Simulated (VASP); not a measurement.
# Settings for BBrCl₂: NMR shieldings

BBrCl₂, molecule in box, 4 atoms in the cell. PBEsol, GIPAW shieldings; PAW potentials Cl_GW, B_GW, Br_GW (PBE set). VASP 6.6.1.

Wanted: isotropic shielding within 3 ppm; span within 6 ppm.

Isolated molecule: yes.

POSCAR of the starting run:
```
BBrCl2
1.0
    9.5900000000      0.0000000000      0.0000000000
    0.0000000000     10.6700000000      0.0000000000
    0.0000000000      0.0000000000     10.7000000000
Cl B Br
2 1 1
Direct
    0.5829092826      0.5946626017      0.6260934598
    0.5685401397      0.3748687910      0.4507289701
    0.5260896715      0.5286738482      0.4869626112
    0.4170907174      0.6251312090      0.3739065402
```

The series start from ENCUT (eV): 500; Vacuum around the molecule (Å): 8; EDIFF (eV): 1e-7; Projectors: LREAL = F, NLSPLINE = T; LNMR_SYM_RED: yes. Each series keeps the choices made before it, and each single choice may use up half of a tolerance.

## ENCUT (eV)

| ENCUT (eV) | Isotropic shielding, largest deviation (ppm) | Span, largest deviation (ppm) |
|---|---|---|
| 350 | 2.5 | 1.3 |
| 400 | 1.6 | 1.4 |
| 500 | 0.5 | 0.4 |
| 600 | 0.2 | 0.2 |
| 650 | 0.1 | 0.0 |
| 800 (reference) | 0.0 | 0.0 |

Chosen: 500, the loosest value from which every tighter one stays within half of the tolerance.

## Vacuum around the molecule (Å)

| Vacuum around the molecule (Å) | Isotropic shielding, largest deviation (ppm) | Span, largest deviation (ppm) |
|---|---|---|
| 6 | 61.4 | 65.0 |
| 8 | 5.2 | 4.8 |
| 10 | 0.5 | 0.2 |
| 12 (reference) | 0.0 | 0.0 |

Chosen: 10.

## EDIFF (eV)

| EDIFF (eV) | Isotropic shielding, largest deviation (ppm) | Span, largest deviation (ppm) |
|---|---|---|
| 0.0001 | 9.4 | 4.1 |
| 1e-5 | 2.7 | 4.3 |
| 1e-6 | 0.9 | 1.7 |
| 1e-7 (reference) | 0.0 | 0.0 |

Chosen: 1e-6.

## Projectors

| Projectors | Isotropic shielding, largest deviation (ppm) | Span, largest deviation (ppm) | Time (s) |
|---|---|---|---|
| LREAL = F, NLSPLINE = T | 0.0 | 0.0 | 357 |
| LREAL = Auto | 0.0 | 0.0 | 382 |
| LREAL = F, NLSPLINE = F | 0.0 | 0.0 | 370 |

Chosen: LREAL = F, NLSPLINE = T; no other choice that stays within half of the tolerance saves 30 % of the time.

## LNMR_SYM_RED

| LNMR_SYM_RED | Isotropic shielding, largest deviation (ppm) | Span, largest deviation (ppm) |
|---|---|---|
| yes | 0.0 | 0.0 |
| no | 0.0 | 0.0 |

Chosen: yes.

## All choices together

| Input | Isotropic shielding, largest deviation (ppm) | Span, largest deviation (ppm) |
|---|---|---|
| defaults but for LCHIMAG (naive) | 9.1 | 11.1 |
| chosen settings | 1.0 | 1.5 |
| reference settings throughout | 0.0 | 0.0 |

The tolerance is met.

Values of the reference run: Isotropic shielding: 566, 565.7, 39.24, 1877 ppm; Span: 439.7, 439.2, 50.65, 1118 ppm.

## The input

INCAR:
```
SYSTEM = BBrCl2
GGA = PS ; PREC = Accurate
ENCUT = 500 ; EDIFF = 1E-6
LREAL = .False. ; LASPH = .True.
ALGO = Normal ; NELM = 120
LWAVE = .False. ; LCHARG = .False.
LCHIMAG = .True. ; LNMR_SYM_RED = .True.
NLSPLINE = .True. ; ISMEAR = 0
SIGMA = 0.01
```

KPOINTS:
```
k-points
0
Gamma
  1 1 1
```

POSCAR:
```
BBrCl2
1.0
   11.5900000000      0.0000000000      0.0000000000
    0.0000000000     12.6700000000      0.0000000000
    0.0000000000      0.0000000000     12.7000000000
Cl B Br
2 1 1
Direct
    0.5686022450      0.5797198074      0.6062362220
    0.5567126782      0.3946211523      0.4584881874
    0.5215875712      0.5241475896      0.4890157433
    0.4313977550      0.6053788477      0.3937637780
```

Commands:
```
cat potpaw_PBE.64/Cl_GW/POTCAR potpaw_PBE.64/B_GW/POTCAR potpaw_PBE.64/Br_GW/POTCAR > POTCAR
mpirun -np 4 vasp_std > vasp.out
```

The chosen input took VASP 6.6.1 357 s on 4 cores (AMD EPYC 7R43 (Zen 3)), a shared host.

## An input that fails: DQ far too short, with a loose EDIFF

It runs to its end, but against the unchanged starting input it is off by 195.5 ppm in the isotropic shielding, 166.8 ppm in the span.

Changes against the starting input:
```
- EDIFF = 1e-07
+ EDIFF = 1e-05
+ DQ = 1e-06
```
